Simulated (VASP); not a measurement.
# NbN (Fm-3m) in VASP: notebook

Runs on NbN. Level: PBEsol. Tasks: single point, relaxation of the atoms.

Everything below comes from runs of VASP 6.6.1. Logs are shortened: lines on timing, memory, paths and dates and some standing lists are left out, and cuts for length are marked.

## (1) The cell of the first run

It takes space group Fm-3m (No. 225, cubic). The conventional cell has a = 4.351 Å, b = 4.351 Å, c = 4.351 Å, α = 90.00°, β = 90.00°, γ = 90.00°. Within 2.9 Å of Nb (site symmetry m-3m) lie 6 N at 2.18 Å. Within 2.9 Å of N (site symmetry m-3m) lie 6 Nb at 2.18 Å.

## (2) Single point, PBEsol

INCAR reads:

```
ALGO = Normal
EDIFF = 1E-7
ENCUT = 520
GGA = PS
ISIF = 2
ISMEAR = -1
LASPH = T
LCHARG = F
LREAL = F
LWAVE = F
NBANDS = 16
NELM = 60
PREC = Accurate
SIGMA = 0.05
```

KPOINTS reads:

```
k-points
0
Gamma
  17 17 17
```

POSCAR reads:

```
NbN
1.0
    0.0000000000      2.1753806875      2.1753806875
    2.1753806875      0.0000000000      2.1753806875
    2.1753806875      2.1753806875      0.0000000000
Nb N
1 1
Direct
    0.0000000000      0.0000000000      0.0000000000
    0.5000000000      0.5000000000      0.5000000000
```

Potentials or basis: VASP PAW PBE potentials, release 64 (Nb_sv, N).

Run with:

```console
$ cat potpaw_PBE.64/Nb_sv/POTCAR potpaw_PBE.64/N/POTCAR > POTCAR
$ mpirun -np 1 vasp_std > vasp.out
```

OUTCAR:

```text
EDIFF = 1E-7
   ENCUT = 520
   GGA = PS
   ISIF = 2
   ISMEAR = -1
   LASPH = T
   LREAL = F
   NELM = 60
   PREC = Accurate

 ion  position               nearest neighbor table
   1  0.000  0.000  0.000-   2 2.18   2 2.18   2 2.18   2 2.18   2 2.18   2 2.18
   2  0.500  0.500  0.500-   1 2.18   1 2.18   1 2.18   1 2.18   1 2.18   1 2.18

  LATTYP: Found a face centered cubic cell.
 ALAT       =     4.3507613750

  Lattice vectors:

 A1 = (   0.0000000000,   2.1753806875,   2.1753806875)
 A2 = (   2.1753806875,   0.0000000000,   2.1753806875)
 A3 = (   2.1753806875,   2.1753806875,   0.0000000000)

Analysis of symmetry for initial positions (statically):
=====================================================================
 Subroutine PRICEL returns:
 Original cell was already a primitive cell.

 Routine SETGRP: Setting up the symmetry group for a
 face centered cubic supercell.

 Subroutine GETGRP returns: Found 48 space group operations
 (whereof 48 operations were pure point group operations)
 out of a pool of 48 trial point group operations.

The static configuration has the point symmetry O_h .

Analysis of symmetry for dynamics (positions and initial velocities):
=====================================================================
 Subroutine PRICEL returns:
 Original cell was already a primitive cell.

 Routine SETGRP: Setting up the symmetry group for a
 face centered cubic supercell.

 Subroutine GETGRP returns: Found 48 space group operations
 (whereof 48 operations were pure point group operations)
 out of a pool of 48 trial point group operations.

The dynamic configuration has the point symmetry O_h .

 Subroutine INISYM returns: Found 48 space group operations
 (whereof 48 operations are pure point group operations),
 and found     1 'primitive' translations

----------------------------------------------------------------------------------------

                                     Primitive cell

  volume of cell :      20.5890

  direct lattice vectors                    reciprocal lattice vectors
     0.000000000  2.175380688  2.175380688    -0.229844828  0.229844828  0.229844828
     2.175380688  0.000000000  2.175380688     0.229844828 -0.229844828  0.229844828
     2.175380688  2.175380688  0.000000000     0.229844828  0.229844828 -0.229844828

  length of vectors
     3.076452872  3.076452872  3.076452872     0.398102920  0.398102920  0.398102920

  position of ions in fractional coordinates (direct lattice)
     0.000000000  0.000000000  0.000000000
     0.500000000  0.500000000  0.500000000

  ion indices of the primitive-cell ions
   primitive index   ion index
                 1           1
                 2           2

----------------------------------------------------------------------------------------

 KPOINTS: k-points

Automatic generation of k-mesh.
 Grid dimensions read from file:
 generate k-points for:   17   17   17

 Generating k-lattice:

  Cartesian coordinates                     Fractional coordinates (reciprocal lattice)
    -0.013520284  0.013520284  0.013520284     0.058823529  0.000000000  0.000000000
     0.013520284 -0.013520284  0.013520284     0.000000000  0.058823529  0.000000000
     0.013520284  0.013520284 -0.013520284     0.000000000  0.000000000  0.058823529

  Length of vectors
     0.023417819  0.023417819  0.023417819

  Shift w.r.t. Gamma in fractional coordinates (k-lattice)
     0.000000000  0.000000000  0.000000000

 Subroutine IBZKPT returns following result:
 ===========================================

 Found    165 irreducible k-points:

 Following reciprocal coordinates:
            Coordinates               Weight
  0.000000  0.000000  0.000000      1.000000
  0.058824  0.000000  0.000000      8.000000
  0.117647  0.000000  0.000000      8.000000
  0.176471  0.000000  0.000000      8.000000
  0.235294  0.000000  0.000000      8.000000
  0.294118  0.000000  0.000000      8.000000
[... 16 lines left out ...]
 -0.176471  0.058824  0.000000     24.000000
 -0.117647  0.058824  0.000000     24.000000
 [... further k-points ...]
   k-points           NKPTS =    165   k-points in BZ     NKDIM =    165   number of bands    NBANDS=     16
   number of dos      NEDOS =    301   number of ions     NIONS =      2
   total plane-waves  NPLWV =  13824
   dimension x,y,z NGX =    24 NGY =   24 NGZ =   24
   dimension x,y,z NGXF=    48 NGYF=   48 NGZF=   48
   ions per type =               1   1
   NGX,Y,Z   is equivalent  to a cutoff of  12.97, 12.97, 12.97 a.u.
   NGXF,Y,Z  is equivalent  to a cutoff of  25.94, 25.94, 25.94 a.u.
 SYSTEM =  unknown system
   PREC   = accura    normal or accurate (medium, high low for compatibility)
   ISTART =      0    job   : 0-new  1-cont  2-samecut
   ICHARG =      2    charge: 1-file 2-atom 10-const
   ISPIN  =      1    spin polarized calculation?
   LNONCOLLINEAR =      F non collinear calculations
   LSORBIT =      F    spin-orbit coupling
   LASPH  =      T    aspherical Exc in radial PAW
   ENCUT  =  520.0 eV  38.22 Ry    6.18 a.u.   5.72  5.72  5.72*2*pi/ulx,y,z
   NELM   =     60;   NELMIN=  2; NELMDL= -5     # of ELM steps
   EDIFF  = 0.1E-06   stopping-criterion for ELM
   LREAL  =      F    real-space projection
   EDIFFG = 0.1E-05   stopping-criterion for IOM
   NSW    =      0    number of steps for IOM
   IBRION =     -1    ionic relax: 0-MD 1-quasi-New 2-CG
   NFREE  =      0    steps in history (QN), initial steepest desc. (CG)
   ISIF   =      2    stress and relaxation
   ISYM   =      2    0-nonsym 1-usesym 2-fastsym
   POTIM  = 0.5000    time-step for ionic-motion
   TEBEG  =    0.0;   TEEND  =   0.0 temperature during run
   PSTRESS=    0.0 pullay stress
   NELECT =      18.0000    total number of electrons
   NUPDOWN=      -1.0000    fix difference up-down
   EMIN   =  10.00;   EMAX   =-10.00  energy-range for DOS
   EFERMI =   0.00;   METHOD = LEGACY
   ISMEAR =    -1;   SIGMA  =   0.05  broadening in eV -4-tet -1-fermi 0-gaus
   EFERMI_NEDOS =   21; number of points for ismear=-14 and -15
   IALGO  =     38    algorithm
   IMIX   =      4    mixing-type and parameters
     AMIX     =   0.40;   BMIX     =  1.00
     AMIX_MAG =   1.60;   BMIX_MAG =  1.00
  volume/ion in A,a.u.               =      10.29        69.47
  Fermi-wavevector in a.u.,A,eV,Ry     =   1.565382  2.958143 33.340009  2.450422
  Thomas-Fermi vector in A             =   2.667867
   LORBIT       =      0    0 simple, 1 ext, 2 COOP (PROOUT), +10 PAW based schemes
   GGA     = PS    functional components
   LHFCALC =     F    Hartree Fock is set to
   AEXX    =    0.0000 exact exchange contribution
   IVDW    =     0    specifies the selected vdW correction
   LEPSILON=     F    determine dielectric tensor
   LRPA    =     F    only Hartree local field effects (RPA)
 non-spin polarized calculation
  energy-cutoff  :      520.00
  volume of cell :       20.59
 maximum number of plane-waves:       568
   NGX = 11   NGY = 11   NGZ = 11

 number of electron      18.0000000 magnetization

 Free energy of the ion-electron system (eV)
  ---------------------------------------------------
  ext. energy  EPLUGINS =         0.00000000
  ---------------------------------------------------
  free energy    TOTEN  =       -21.89882670 eV

  energy without entropy =      -21.89153136  energy(sigma->0) =      -21.89517903

 E-fermi :  14.3157     XC(G=0): -13.7131

 val. band max:       14.3148047128   @ k =  -0.2353   0.2353   0.0000
 cond. band min:      14.3234946898   @ k =  -0.2941   0.2353   0.0588
 fundamental gap:      0.0086899770
 Fermi energy:        14.3157391289

 k-point     1 :       0.0000    0.0000    0.0000
  band No.  band energies     occupation
      1     -41.9311      2.00000
      2     -17.5776      2.00000
      3     -17.5776      2.00000
      4     -17.5776      2.00000
      5      -3.4216      2.00000
      6      10.9298      2.00000
[... 8 lines left out ...]
     15      23.6607      0.00000
     16      37.5555      0.00000

 k-point     2 :       0.0588    0.0000    0.0000
  band No.  band energies     occupation
      1     -41.9259      2.00000
      2     -17.6219      2.00000
      3     -17.5811      2.00000
      4     -17.5811      2.00000
      5      -3.3392      2.00000
      6      10.4813      2.00000
[... 8 lines left out ...]
     15      23.9036      0.00000
     16      36.7057      0.00000

 k-point     3 :       0.1176    0.0000    0.0000
  band No.  band energies     occupation
      1     -41.9109      2.00000
      2     -17.7469      2.00000
      3     -17.5912      2.00000
      4     -17.5912      2.00000
      5      -3.1019      2.00000
      6       9.5925      2.00000
[... 8 lines left out ...]
     15      24.5779      0.00000
     16      35.1124      0.00000

 k-point     4 :       0.1765    0.0000    0.0000
  band No.  band energies     occupation
      1     -41.8880      2.00000
      2     -17.9314      2.00000
      3     -17.6063      2.00000
      4     -17.6063      2.00000
      5      -2.7374      2.00000
      6       8.5926      2.00000
[... 8 lines left out ...]
     15      25.5100      0.00000
     16      33.6105      0.00000

 k-point     5 :       0.2353    0.0000    0.0000
  band No.  band energies     occupation
      1     -41.8603      2.00000
      2     -18.1465      2.00000
      3     -17.6246      2.00000
      4     -17.6246      2.00000
      5      -2.2858      2.00000
      6       7.5999      2.00000
[... 8 lines left out ...]
     15      26.3730      0.00000
     16      32.4056      0.00000

 k-point     6 :       0.2941    0.0000    0.0000
  band No.  band energies     occupation
      1     -41.8314      2.00000
      2     -18.3616      2.00000
      3     -17.6433      2.00000
      4     -17.6433      2.00000
      5      -1.7953      2.00000
      6       6.6834      2.00000
[... 8 lines left out ...]
     15      26.8371      0.00000
     16      30.5955      0.00000

 k-point     7 :       0.3529    0.0000    0.0000
  band No.  band energies     occupation
      1     -41.8053      2.00000
      2     -18.5490      2.00000
      3     -17.6599      2.00000
      4     -17.6599      2.00000
      5      -1.3218      2.00000
      6       5.8989      2.00000
[... 8 lines left out ...]
     15      27.0908      0.00000
     16      28.9754      0.00000

 k-point     8 :       0.4118    0.0000    0.0000
  band No.  band energies     occupation
      1     -41.7855      2.00000
      2     -18.6867      2.00000
      3     -17.6724      2.00000
      4     -17.6724      2.00000
      5      -0.9331      2.00000
      6       5.3078      2.00000
[... 8 lines left out ...]
     15      27.4363      0.00000
     16      27.6985      0.00000

 k-point     9 :       0.4706    0.0000    0.0000
  band No.  band energies     occupation
      1     -41.7749      2.00000
      2     -18.7594      2.00000
      3     -17.6791      2.00000
      4     -17.6791      2.00000
      5      -0.7075      2.00000
      6       4.9827      2.00000
[... 8 lines left out ...]
     15      26.9614      0.00000
     16      26.9614      0.00000
[... 172 lines left out ...]
 k-point    19 :      -0.4118    0.0588    0.0000
  band No.  band energies     occupation
      1     -41.7785      2.00000
      2     -18.7047      2.00000
      3     -17.7120      2.00000
      4     -17.6732      2.00000
      5      -0.8901      2.00000
      6       5.2378      2.00000
[... 8 lines left out ...]
     15      27.1748      0.00000
     16      27.5310      0.00000

 k-point    20 :      -0.3529    0.0588    0.0000
  band No.  band energies     occupation
      1     -41.7952      2.00000
      2     -18.5905      2.00000
      3     -17.7070      2.00000
      4     -17.6556      2.00000
      5      -1.2065      2.00000
      6       5.7010      2.00000
[... 8 lines left out ...]
     15      27.1874      0.00000
     16      28.0897      0.00000

 k-point    21 :      -0.2941    0.0588    0.0000
  band No.  band energies     occupation
      1     -41.8192      2.00000
      2     -18.4226      2.00000
      3     -17.6945      2.00000
      4     -17.6353      2.00000
      5      -1.6319      2.00000
      6       6.3687      2.00000
[... 8 lines left out ...]
     15      26.9744      0.00000
     16      29.2997      0.00000

 k-point    22 :      -0.2353    0.0588    0.0000
  band No.  band energies     occupation
      1     -41.8472      2.00000
      2     -18.2206      2.00000
      3     -17.6760      2.00000
      4     -17.6149      2.00000
      5      -2.0989      2.00000
      6       7.1788      2.00000
[... 8 lines left out ...]
     15      26.6856      0.00000
     16      30.6416      0.00000

 k-point    23 :      -0.1765    0.0588    0.0000
  band No.  band energies     occupation
      1     -41.8753      2.00000
      2     -18.0099      2.00000
      3     -17.6535      2.00000
      4     -17.5972      2.00000
      5      -2.5496      2.00000
      6       8.0758      2.00000
[... 8 lines left out ...]
     15      25.9779      0.00000
     16      32.0924      0.00000

 k-point    24 :      -0.1176    0.0588    0.0000
  band No.  band energies     occupation
      1     -41.8998      2.00000
      2     -17.8205      2.00000
      3     -17.6292      2.00000
      4     -17.5847      2.00000
      5      -2.9333      2.00000
      6       9.0000      2.00000
[... 8 lines left out ...]
     15      25.0551      0.00000
     16      33.7712      0.00000

 [... further k-points ...]

------------------------ aborting loop because EDIFF is reached ----------------------------------------

  FORCE on cell =-STRESS in cart. coord.  units (eV):
  Direction    XX          YY          ZZ          XY          YZ          ZX
  --------------------------------------------------------------------------------------
  -------------------------------------------------------------------------------------
  Total        0.8376389      0.8376389      0.8376389      0.0000000     -0.0000000     -0.0000000
  in kB       65.1825899     65.1825899     65.1825899      0.0000000     -0.0000000     -0.0000000
  external PRESSURE =      65.1825899 kB  Pullay stress =       0.0000000 kB

 VOLUME and BASIS-vectors are now :
 -----------------------------------------------------------------------------
  energy-cutoff  :      520.00
  volume of cell :       20.59
      direct lattice vectors                 reciprocal lattice vectors
     0.000000000  2.175380688  2.175380688    -0.229844828  0.229844828  0.229844828
     2.175380688  0.000000000  2.175380688     0.229844828 -0.229844828  0.229844828
     2.175380688  2.175380688  0.000000000     0.229844828  0.229844828 -0.229844828

 POSITION                                       TOTAL-FORCE (eV/Angst)
 -----------------------------------------------------------------------------------
      0.00000      0.00000      0.00000        -0.000000      0.000000     -0.000000
      2.17538      2.17538      2.17538         0.000000     -0.000000      0.000000
 -----------------------------------------------------------------------------------
    total drift:                                0.000000     -0.000000     -0.000000

  FREE ENERGIE OF THE ION-ELECTRON SYSTEM (eV)
  ---------------------------------------------------
  free  energy   TOTEN  =       -21.8988267005 eV

  energy  without entropy=      -21.8915313618  energy(sigma->0) =      -21.89517903
```

Wall time 76 s (1 thread of Intel Xeon 8259CL, shared host); peak memory 0.18 GiB.

What came out:

| Quantity | Value |
| --- | --- |
| Free energy | -21.8988 eV |
| Pressure | 6.5 GPa |
| Band gap on the k mesh | zero (band 9 reaches 15.88 eV, above the bottom of band 10 at 12.24 eV) |

Caveat: the PAW data sets were made with another functional, which shifts forces and pressure a little.

## (3) Single point, PBEsol

This run uses another cell than the first one, of 10.50 Å³/atom, 1.020 times its volume.

INCAR reads:

```
SYSTEM = NbN
  PREC = Accurate
  ENCUT = 520
  EDIFF = 1E-6
  ISMEAR = -1
  SIGMA = 0.05
  LREAL = .FALSE.
  LASPH = .TRUE.
  NELM = 60
  ALGO = Normal
  ISIF = 2
  LWAVE = .FALSE.
  LCHARG = .FALSE.
  GGA = PS
  NBANDS = 16
```

KPOINTS reads:

```
regular mesh
0
G
  17 17 17
  0 0 0
```

POSCAR reads:

```
NbN
1.0
    0.0000000000      2.1900796515      2.1900796515
    2.1900796515      0.0000000000      2.1900796515
    2.1900796515      2.1900796515      0.0000000000
Nb N
1 1
Direct
    0.0000000000      0.0000000000      0.0000000000
    0.5000000000      0.5000000000      0.5000000000
```

Potentials or basis: VASP PAW PBE potentials, release 64 (Nb_sv, N).

Run with:

```console
$ cat potpaw_PBE.64/Nb_sv/POTCAR potpaw_PBE.64/N/POTCAR > POTCAR
$ mpirun -np 1 vasp_std > vasp.out
```

Run time: 74 s. Hardware: 1 thread of Intel Xeon 8259CL, shared host; peak memory 0.18 GiB.

Results (log left out):

* Free energy: -21.9071 eV
* Pressure: -0.5 GPa
* Band gap on the k mesh: zero (band 9 reaches 15.50 eV, above the bottom of band 10 at 11.96 eV)

Levels at points of the mesh, in eV from the Fermi level:
| k point | band 6 | band 7 | band 8 | band 9 | band 10 | band 11 | band 12 | band 13 |
| --- | --- | --- | --- | --- | --- | --- | --- | --- |
| (0.00, 0.00, 0.00) | -3.33 | -3.33 | -3.33 | -2.03 | -2.03 | -2.03 | -0.14 | -0.14 |

Caveat: the PAW data sets were made with another functional, which shifts forces and pressure a little.

[end of part 1 of 2]
